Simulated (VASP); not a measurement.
Runs of VASP 6.6.1 on Si. It takes space group Fd-3m (No. 227, cubic). The conventional cell has a = 5.444 Å, b = 5.444 Å, c = 5.444 Å, α = 90.00°, β = 90.00°, γ = 90.00°. Si (site symmetry -43m) has 4 Si at 2.36 Å as nearest neighbours. 

```tsv
task	level	spin	cell	k mesh	cutoff (eV)	grid for exact exchange (PRECFOCK)	screening parameter	exchange at q = 0	gap on the mesh (eV)	pressure (GPa)	largest force (eV/Å)
relaxation of cell and atoms	PBE	off	relaxed	6 × 5 × 6	600	-	-	-	(a)	0.0	-
band structure	HSE06	off	Imma, 20.44 Å³/atom	5 × 4 × 5	520	Fast	0.2 1/A	-	(b)	-1.8	0.12
band structure	PBE0	off	Imma, 20.44 Å³/atom	5 × 4 × 5	520	Fast	-	truncated	1.78	-2.0	0.12
band structure	PBE	off	Imma, 20.44 Å³/atom	6 × 5 × 6	520	-	-	-	0.54	0.1	0.12
electrostatic potential	PBE	off	Imma, 20.44 Å³/atom	6 × 5 × 6	520	-	-	-	0.54	0.1	0.12
band structure	PBE	non-collinear, zero start, SOC	Imma, 20.44 Å³/atom	6 × 5 × 6	520	-	-	-	-	0.1	0.12
```

Alike in all rows: potentials or basis VASP PAW PBE potentials, release 64 (Si); smearing gaussian 0.02 eV.

Q: Estimate the missing entries.

A: (a) 0.55; (b) 1.16.

Caveats: an odd mesh through Γ misses points on the zone boundary, where band edges often lie (some runs); the PAW data sets were made with another functional, which shifts forces and pressure a little (some runs); the run breaks the cell's symmetry a little (some runs).

Cost: 6 timed runs behind this (inputs of 4 atoms) needed 4.7 s to 4.9 min of wall time each (median 38 s), on 4 MPI ranks of Intel Xeon 6975P-C (Granite Rapids). For example: PBE cell relaxation, 10 s; PBE band structure, 13 s; PBE band structure with spin-orbit coupling, 62 s; PBE0 band structure, 4.8 min; HSE06 band structure, 4.9 min. The times give a sense of scale, and aren't a controlled comparison. The hosts were shared, so the times are rough.
